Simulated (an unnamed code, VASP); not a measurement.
# Cross-check of KMgCO3F between VASP and the unnamed code, part 3 of 3

Aim: how closely do two programs agree when they are given the same cell, functional and k mesh? The cell is generated by rule, not measured, and may not be a known phase. The cell is taken from a series of runs on this material, whose earlier steps may have relaxed, scaled, displaced or heated it; both programs get it as it stands.

VASP 6.6.1 and the unnamed code.

So far: Set-up; VASP: zone-centre phonons, PBEsol.

The structure was built from a prototype and need not be the compound's stable phase.

## 3. The unnamed code: zone-centre phonons, PBEsol

Level of this step: the unnamed code beside VASP: Kohn-Sham DFT, plane waves, PBEsol (unnamed code).

Unnamed-code runs on norm-conserving files, of PseudoDojo where its log says so.

The same cell, functional and mesh now go to the unnamed code, which takes its cutoff from its data sets.

Contents of input.yaml:

```yaml
crystal:
  lattice:
    - [4.9848381654, 2.8145e-06, 0.0]
    - [-2.4924215201, 4.3169950777, 0.0]
    - [0.0, 0.0, 4.0263984133]
  atoms:
    - { symbol: K, position: [0.0, 0.0, 0.0] }
    - { symbol: Mg, position: [0.6666666667, 0.3333333333, 0.5] }
    - { symbol: C, position: [0.3333333333, 0.6666666667, 0.5] }
    - { symbol: O, position: [0.1848804023, 0.3697608046, 0.5] }
    - { symbol: O, position: [0.1848804023, 0.8151195977, 0.5] }
    - { symbol: O, position: [0.6302391954, 0.8151195977, 0.5] }
    - { symbol: F, position: [0.6666666667, 0.3333333333, 0.0] }
kpoints:
  mp_grid: { grid: [6, 6, 8] }
hamiltonian:
  xc: pbesol
  pseudopotentials: { kind: nc }
scf:
  occupations: { method: fixed }
output:
  eigenvalues: true
phonons:
  method: dfpt
  dielectric: true
  rigid_motions: translations
```

Started as:

```bash
$ dft run input.yaml --threads 8 --pin off --max-ram 14336MiB --backend cpu --events-out ev --progress --plain --runs-dir out
```

Numbers of over 12 decimals in the logs are rounded to 6 here.

Log:

```text
Engine: dft, aarch64-unknown-linux-gnu
Pseudopotentials: kind: nc
Pseudopotential: K, nc, valence charge 9, recommended cutoff 1006.821291 eV (normal), K.nc.paw (PseudoDojo's, or run here from an input of PseudoDojo's: the run reads no file of this project's for it)
Pseudopotential: Mg, nc, valence charge 10, recommended cutoff 1142.878222 eV (normal), Mg.nc.paw (PseudoDojo's, or run here from an input of PseudoDojo's: the run reads no file of this project's for it)
Pseudopotential: C, nc, valence charge 4, recommended cutoff 1115.666836 eV (normal), C.nc.paw (PseudoDojo's, or run here from an input of PseudoDojo's: the run reads no file of this project's for it)
Pseudopotential: O, nc, valence charge 6, recommended cutoff 1142.878222 eV (normal), O.nc.paw (PseudoDojo's, or run here from an input of PseudoDojo's: the run reads no file of this project's for it)
Pseudopotential: F, nc, valence charge 7, recommended cutoff 1142.878222 eV (normal), F.nc.paw (PseudoDojo's, or run here from an input of PseudoDojo's: the run reads no file of this project's for it)
Functional definition: PBEsol
  exchange = pbesol_x
  correlation = pbesol_c
Crystal: 7 atoms, lattice volume = 86.646 Å³
Basis set: ecut = 1142.878222 eV, 7601 PW (Γ), exchange–correlation on 120×120×90 points (8 copies of the dense FFT grid, shifted against one another)
Bands: 31, of which v1, the nominal top of the filled ones, is band 24 counted from 1 (23 counted from 0)
Symmetry: 12 space group operations
k-points: 148 of 288 (irreducible under 1 space group operation, time reversal used)
Non-local potential: K, projectors of the file, l = 0: 2, l = 1: 2, l = 2: 2
Non-local potential: Mg, projectors of the file, l = 0: 2, l = 1: 2
Non-local potential: C, projectors of the file, l = 0: 2, l = 1: 2
Non-local potential: O, projectors of the file, l = 0: 2, l = 1: 2, l = 2: 1
Non-local potential: F, projectors of the file, l = 0: 2, l = 1: 2, l = 2: 1
Initial density: superposition of atomic densities (chi_scale 0.1, normalization cell, long waves kept (reshape's long-wave potential 0.00 eV rms))
Initial wavefunctions: pseudopotential atomic-orbital guess
Functional: x = pbesol(κ = 0.804, μ = 0.123457), c = pbesol(β = 0.046)
SCF iter   1: F=—  HF=-4618.918020 eV  |F-HF|=—  |Δ(HF+E_count)|=         —  Δρ=1.39e-1  dr2=1.48e1  ethr=3.10e-3  ⟨swp⟩=7.6  Hψ=23656  notcnv=0  defer=693
preconditioner: auto → Resta (q_TF=auto, 2.473 Å⁻¹)  ε∞=3.3  [insulator: Δε(μ)=3.438 eV  Ē_g=16.264 eV  n_scr=20 (ndim 8)  ℏωp=24.6 eV  f_vac=0.020  ε∞_Penn≈3.3]
SCF iter   2: F=—  HF=-4614.720458 eV  |F-HF|=—  |Δ(HF+E_count)|=    4.20e0  Δρ=5.41e-2  dr2=1.96e0  ethr=3.10e-3  ⟨swp⟩=5.1  Hψ=12688  notcnv=0  defer=699
SCF iter   3: F=—  HF=-4614.103494 eV  |F-HF|=—  |Δ(HF+E_count)|=   6.17e-1  Δρ=2.25e-2  dr2=5.28e-1  ethr=3.10e-3  ⟨swp⟩=3.1  Hψ=9247  notcnv=0  defer=719
SCF iter   4: F=—  HF=-4613.908197 eV  |F-HF|=—  |Δ(HF+E_count)|=   1.95e-1  Δρ=5.95e-3  dr2=3.94e-2  ethr=1.10e-3  ⟨swp⟩=3.7  Hψ=7918  notcnv=0  defer=727
SCF iter   5: F=—  HF=-4613.911550 eV  |F-HF|=—  |Δ(HF+E_count)|=   3.35e-3  Δρ=3.90e-3  dr2=9.16e-3  ethr=8.21e-5  ⟨swp⟩=3.0  Hψ=8766  notcnv=0  defer=722
SCF iter   6: F=—  HF=-4613.911518 eV  |F-HF|=—  |Δ(HF+E_count)|=   3.21e-5  Δρ=1.04e-3  dr2=7.13e-4  ethr=1.91e-5  ⟨swp⟩=3.0  Hψ=7485  notcnv=0  defer=740
SCF iter   7: F=—  HF=-4613.912244 eV  |F-HF|=—  |Δ(HF+E_count)|=   7.26e-4  Δρ=2.54e-4  dr2=5.10e-5  ethr=1.48e-6  ⟨swp⟩=2.8  Hψ=7479  notcnv=0  defer=740
SCF iter   8: F=—  HF=-4613.912337 eV  |F-HF|=—  |Δ(HF+E_count)|=   9.30e-5  Δρ=7.32e-5  dr2=5.55e-6  ethr=1.06e-7  ⟨swp⟩=2.2  Hψ=6773  notcnv=0  defer=740
SCF iter   9: F=—  HF=-4613.912342 eV  |F-HF|=—  |Δ(HF+E_count)|=   4.80e-6  Δρ=1.64e-5  dr2=2.60e-7  ethr=1.16e-8  ⟨swp⟩=2.1  Hψ=7066  notcnv=0  defer=735
SCF iter  10: F=—  HF=-4613.912509 eV  |F-HF|=—  |Δ(HF+E_count)|=   1.66e-4  Δρ=3.36e-6  dr2=8.31e-9  ethr=5.41e-10  ⟨swp⟩=2.3  Hψ=7610  notcnv=0  defer=719
SCF iter  11: F=—  HF=-4613.912509 eV  |F-HF|=—  |Δ(HF+E_count)|=   1.21e-9  Δρ=7.25e-7  dr2=3.27e-10  ethr=1.73e-11  ⟨swp⟩=2.7  Hψ=8868  notcnv=0  defer=719
SCF iter  12: F=-4613.912509 eV  HF=-4613.912509 eV  |F-HF|=7.28e-12  |Δ(HF+E_count)|=  2.20e-10  Δρ=2.12e-7  dr2=2.28e-11  ethr=1.00e-12  ⟨swp⟩=21.4  Hψ=47571  notcnv=0
SCF 1 converged in 12 iterations: F = -4613.912509 eV  dr2 = 2.28e-11
DFPT response loops at Γ: preconditioner auto → none (the input reference at scf.mixing.eps_inf says where Resta's filter doesn't serve); β = 0.50; Broyden in place of MSR1
SCF converged after 12 iterations
Free energy (F): -4613.912509 eV
Harris-Foulkes:  -4613.912509 eV  (|F-HF|=7.28e-12)
Internal energy: -4613.912509 eV  (E = F + TS)
E sigma→0 (E₀):  -4613.912509 eV
Fermi energy:    4.597735 eV
--- Per-component energies (eV) ---
  E_band       = -548.896467
  E_kinetic    = 2663.404809
  E_local      = -4326.601464  (includes V_loc(G=0)·N_el)
  E_nonlocal   = -669.937205
  E_hartree    = 1418.425241
  E_xc         = -930.513371
  E_vxc        = -1052.612951  (∫ρ·V_xc dr)
  E_ewald      = -2768.690519
  E_smearing   = -0.000000  (= −TS)
  E_closure    = 0.000000  (closes the sum)
  Σ components = -4613.912509   (vs F -4613.912509, Δ=0.00e0)
--- Band table (eV; the first three rows and the last of 148) ---
  k-point 0: bands = [... 20 lower, 2.7688, 2.9496, 2.9496, 4.5860, 8.2652, 10.6482, 11.9274, 13.9435, ... 3 higher]
  k-point 1: bands = [... 20 lower, 2.7402, 2.9743, 2.9743, 4.5877, 8.5089, 10.5408, 12.0925, 13.9345, ... 3 higher]
  k-point 2: bands = [... 20 lower, 2.6714, 3.0288, 3.0288, 4.5919, 9.1613, 10.3091, 12.3569, 13.9229, ... 3 higher]
  k-point 147: bands = [... 20 lower, 2.2510, 2.7293, 3.1184, 3.9424, 10.5582, 12.2677, 12.2750, 13.5142, ... 3 higher]
--- Phonons (Γ-DFPT): 11 representative perturbations + reference, on 148 of 288 k-points (Σ response iterations 37) ---
  k mesh reduced under 1 symmetry operation, with k and −k counted as one. Each operation leaves every solved perturbation unchanged. A smaller set is not considered because the run solves the response to a homogeneous field
  ASR residual: 1.080e-2 → 0.000e0 eV/Å²; symmetrization residual: 9.656e-6 eV/Å²
  ASR residual per site (eV/Å²): 1.44e-4 1.08e-2 2.68e-5 6.09e-5 5.15e-5 5.15e-5 6.79e-4
  Γ frequencies (cm⁻¹): -268.00 -124.02 -124.02 0.00 0.00 0.00 168.45 168.45 214.10 214.10 218.22 219.35 219.35 283.64 409.84 692.61 692.61 828.33 1115.15 1499.68 1499.68
  ε∞ (high-frequency dielectric tensor):
        2.630271     0.000000     0.000000
       -0.000000     2.630271     0.000000
        0.000000     0.000000     2.185659
  softest optical mode at Γ: -268.00 cm⁻¹; the repairs (sum rule, projections) moved no ω² at Γ by more than (11.20 cm⁻¹)²
  Born effective charges Z* (e; rows j = field, columns β = displacement):
    site 0:
         1.13189   -0.00000    0.00000
        -0.00000    1.13189    0.00000
         0.00000    0.00000    1.36593
    site 1:
         2.34568   -0.00000    0.00000
        -0.00000    2.34568    0.00000
         0.00000    0.00000    2.01951
    site 2:
         2.88261   -0.00000    0.00000
        -0.00000    2.88261    0.00000
         0.00000    0.00000    0.20817
    site 3:
        -1.30308    0.00000    0.00000
         0.00000   -2.27582    0.00000
         0.00000    0.00000   -0.73578
    site 4:
        -2.03263    0.42121    0.00000
         0.42121   -1.54626    0.00000
         0.00000    0.00000   -0.73578
    site 5:
        -2.03263   -0.42121    0.00000
        -0.42121   -1.54626    0.00000
         0.00000    0.00000   -0.73578
    site 6:
        -0.99184   -0.00000    0.00000
         0.00000   -0.99184    0.00000
         0.00000    0.00000   -1.38627
  Z* charge neutrality: 7.298e-5 e pre-enforcement
  k-mesh period / interband length: 29.9 Å / 1.08 Å = 27.72 at k = (0.0000, 0.0000, 0.0000), direct gap 3.679 eV — 14 or more, which is no proof of convergence
  optical modes at Γ without the LO–TO term, one row a degenerate level:
      ω (cm⁻¹)  modes    IR ((D/Å)²/amu)
[...]
optical modes at Γ + LO–TO along q̂ = [1.0000, 0.0000, 0.0000]:
      ω (cm⁻¹)  modes    IR ((D/Å)²/amu)
[...]
optical modes at Γ + LO–TO along q̂ = [0.0000, 1.0000, 0.0000]:
      ω (cm⁻¹)  modes    IR ((D/Å)²/amu)
[...]
optical modes at Γ + LO–TO along q̂ = [0.0000, 0.0000, 1.0000]:
      ω (cm⁻¹)  modes    IR ((D/Å)²/amu)
[...]
218.34      1             0.0018
        219.35      2             0.5913
        314.05      1             0.7464
        495.15      1             7.4677
        692.61      2             0.3218
        836.83      1             1.5153
       1115.15      1             0.0000
       1499.68      2            54.8879
```

Run time: 4.4 min. Hardware: 8 threads of Arm Neoverse V2, shared host; peak memory 5.9 GiB.

Reading the cycles: dr2 is the Hartree energy of the density residual (eV), the measure of convergence; HF is the Harris–Foulkes estimate of the energy, which meets the free energy F at convergence.

## 4. Differences

Known differences besides the potentials themselves: fixed occupations in the unnamed code, narrow Gaussian smearing in VASP; the data sets hold 48 valence electrons in the unnamed code (on norm-conserving files, of PseudoDojo where its log says so) and 40 in VASP; the cutoff is 1142.88 eV in the unnamed code and 600 eV in VASP. Total energies have different zeros and are not compared.

Both answers:

| quantity | unnamed code | VASP | difference |
| --- | --- | --- | --- |
| ε∞ xx | 2.63 | 2.62 | +0.43 % |
| ε∞ yy | 2.63 | 2.62 | +0.43 % |
| ε∞ zz | 2.19 | 2.17 | +0.57 % |
| Born charge of K1 (mean of the diagonal) (e) | 1.21 | 1.21 | 0.00 |
| Born charge of Mg2 (mean of the diagonal) (e) | 2.24 | 2.22 | +0.01 |
| Born charge of C3 (mean of the diagonal) (e) | 1.99 | 1.97 | +0.02 |
| Born charge of O4 (mean of the diagonal) (e) | -1.44 | -1.43 | -0.01 |
| Born charge of F7 (mean of the diagonal) (e) | -1.12 | -1.12 | 0.00 |
| optical mode 1 (imaginary, printed as negative) (cm⁻¹) | -268.0 | -278.7 | +10.7 |
| optical mode 2 to 3 (imaginary, printed as negative) (cm⁻¹) | -124.0 | -125.2 | +1.2 |
| optical mode 4 to 5 (cm⁻¹) | 168.4 | 171.0 | -1.50 % |
| optical mode 6 to 7 (cm⁻¹) | 214.1 | 207.1 | +3.39 % |
| optical mode 8 (cm⁻¹) | 218.2 | 219.7 | -0.67 % |
| optical mode 9 to 10 (cm⁻¹) | 219.3 | 221.0 | -0.74 % |
| optical mode 11 (cm⁻¹) | 283.6 | 288.4 | -1.64 % |
| optical mode 12 (cm⁻¹) | 409.8 | 412.7 | -0.68 % |
| optical mode 13 to 14 (cm⁻¹) | 692.6 | 688.4 | +0.61 % |
| optical mode 15 (cm⁻¹) | 828.3 | 814.3 | +1.73 % |
| optical mode 16 (cm⁻¹) | 1115.2 | 1128.9 | -1.22 % |
| optical mode 17 to 18 (cm⁻¹) | 1499.7 | 1532.9 | -2.17 % |

Modes are paired by rising frequency, not by their patterns, so a pair may set unlike modes beside each other; they are those without the splitting of longitudinal modes.

## 5. Outcome

| Property | Result |
| --- | --- |
| r.m.s. difference of the optical zone-centre modes, each program's sorted by frequency (zone-centre phonons, PBEsol) | 13 cm⁻¹ |
| difference in optical mode 6 to 7 (zone-centre phonons, PBEsol) | +3.4 % |

The r.m.s. difference of the optical zone-centre modes, each program's sorted by frequency is 13 cm⁻¹ (zone-centre phonons, PBEsol). The data sets hold unlike numbers of valence electrons (48 in the unnamed code and 40 in VASP), so part of the differences may come from the potentials. Among the rows given in per cent, the largest difference of the zone-centre phonons, PBEsol pair is in optical mode 6 to 7, +3.4 %. How closely two codes agree says nothing of how well the functional describes the real material.

[Lines on the potential files, build, host, timing and source positions are cut from VASP's logs without a mark.]

[Logs are printed without paths, hosts, clocks, repeated set-up lines and the standing remarks that a program may print on its own settings, such as how far it seeks lower states.]

[Hosts, paths, dates, database ids (printed as entryN), source tags and the programs' standing remarks are cut or masked in the printed files.]

[VASP runs that did not converge can be left out without a line of their own.]
